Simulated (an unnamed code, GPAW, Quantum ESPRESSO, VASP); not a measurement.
# One structure in several programs: BaP₄Pd₂ (I4/mmm, 7 atoms in the cell)

Self-consistent single point.

```xyz
7
Lattice="-3.4219 3.4219 2.9869 3.4219 -3.4219 2.9869 3.4219 3.4219 -2.9869" Properties=species:S:1:pos:R:3 pbc="T T T"
Ba     0.0000     0.0000     0.0000
P      3.4219     1.8739     0.0000
P      0.0000     1.5480     2.9869
P      1.5480     0.0000     2.9869
P      1.8739     3.4219     0.0000
Pd     0.0000     3.4219     1.4934
Pd     3.4219     0.0000     1.4934
```

Shared settings, as the unnamed code writes them: kpoints.mp_grid.grid = 7 7 7; scf.occupations.method = fermi_dirac; scf.occupations.width = 0.136 eV. Potentials and cutoffs stand in the table.

```csv
code,model,pressure (GPa),largest force (eV/Å),cutoff
GPAW,"LDA (Perdew-Wang 92), GPAW PAW datasets LDA (gpaw-data 1.0.1)",-4.24,0.474,550 eV
unnamed code,"LDA (PW92), default PAW files made with PBE",-4.83,0.435,default
Quantum ESPRESSO,"LDA (PZ), GBRV 1.5 ultrasoft (LDA) pseudopotentials",-4.49,0.413,40 Ry
VASP,"LDA (PZ), VASP's LDA PAW potentials (set 64)",-4.59,0.399,300 eV
```

On the unnamed code's run: spin polarisation is off.

The spread over the programs that give each value: pressure within 0.59 GPa; largest force within 0.075 eV/Å.

The unnamed code's pressure is given at a fixed set of plane waves, as the other plane-wave codes print theirs; with its correction for the finite basis it is -4.80 GPa. The same LDA comes in different parametrisations, which differ slightly.

On the base mesh (6 6 6) the same programs gave: GPAW pressure -4.24 GPa; Quantum ESPRESSO pressure -4.49 GPa; the unnamed code pressure -4.83 GPa; VASP pressure -4.59 GPa.

VASP's run is marked for a possible Pulay error in its stress at this cutoff; no cutoff test was made.

The starting cell comes from a database of computed structures (which also holds hypothetical and non-ambient phases and stackings), without a prior relaxation at this level.

Left out of this page: SIESTA (not drawn, or without a comparable value).

Keys are those of the unnamed code.
